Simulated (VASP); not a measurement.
An input for the unnamed code (written as the equivalent of a VASP run, and not itself run):

Unnamed-code input:
```yaml
crystal:
  lattice:
    - [3.6321170, 0.0000000, 0.0000000]
    - [-1.8160590, 3.1455050, 0.0000000]
    - [0.0000000, 0.0000000, 6.4600500]
  atoms:
    - { symbol: Zr, position: [0.6666670, 0.3333330, 0.2958400] }
    - { symbol: Zr, position: [0.3333330, 0.6666670, 0.7041600] }
    - { symbol: S, position: [0.0000000, 0.0000000, 0.0000000] }
    - { symbol: N, position: [0.3333330, 0.6666670, 0.3656700] }
    - { symbol: N, position: [0.6666670, 0.3333330, 0.6343300] }
kpoints:
  mp_grid: { grid: [3, 3, 2] }
hamiltonian:
  xc: lda
  pseudopotentials: { kind: paw }
scf:
  occupations: { method: gaussian, width: 0.01 }
  max_iter: 100
output: { forces: true, stress: true, eigenvalues: true }
```

### Question
Translate this input to VASP (INCAR, KPOINTS, POSCAR, choice of POTCAR).

### Answer
One answer among several that fit: 
**INCAR**
```
# general
SYSTEM   =  Zr2SN2
PREC     =  Accurate
ENCUT    =  400
LREAL    =  .FALSE.
LASPH    =  .TRUE.

# electronic loop
EDIFF    =  1E-6
NELM     =  100
ALGO     =  Normal
LMAXMIX  =  4

# smearing
ISMEAR   =  0
SIGMA    =  0.01

# ions
ISIF     =  2

# output
LWAVE    =  .FALSE.
LCHARG   =  .FALSE.
```

File KPOINTS:
```
K-points
0
G
3 3 2
```

File POSCAR:
```
Zr2SN2
1
    3.6321170000     0.0000000000     0.0000000000
   -1.8160590000     3.1455050000     0.0000000000
    0.0000000000     0.0000000000     6.4600500000
Zr S N
2 1 2
Direct
  0.6666670000   0.3333330000   0.2958400000
  0.3333330000   0.6666670000   0.7041600000
  0.0000000000   0.0000000000   0.0000000000
  0.3333330000   0.6666670000   0.3656700000
  0.6666670000   0.3333330000   0.6343300000
```

POTCAR, in this order: Zr_sv S N (LDA.64 set). Program: vasp_std.

Limits of the translation: each code has its own PAW files, so the cut-off isn't converted (ENCUT is set for VASP's; basis.ecutwfc is left out, and the unnamed code then takes the one that its files recommend); the unnamed code stops its SCF on the density residual and VASP on the energy change (EDIFF); the unnamed code's lda is the Perdew-Wang form, while the LDA potentials of VASP carry Perdew-Zunger's.

The structure comes from a computed database's Zr2SN2 entry (P-3m1); how it stands against other phases isn't given here. The cell was not relaxed at this level. The k-mesh is coarse (spacing up to 0.67 per Å, 2π included), so the numbers may not be converged in it. The run is one of a series of settings (KPOINTS 3×3×2 Γ-centred mesh against the base run), some of them coarse on purpose.
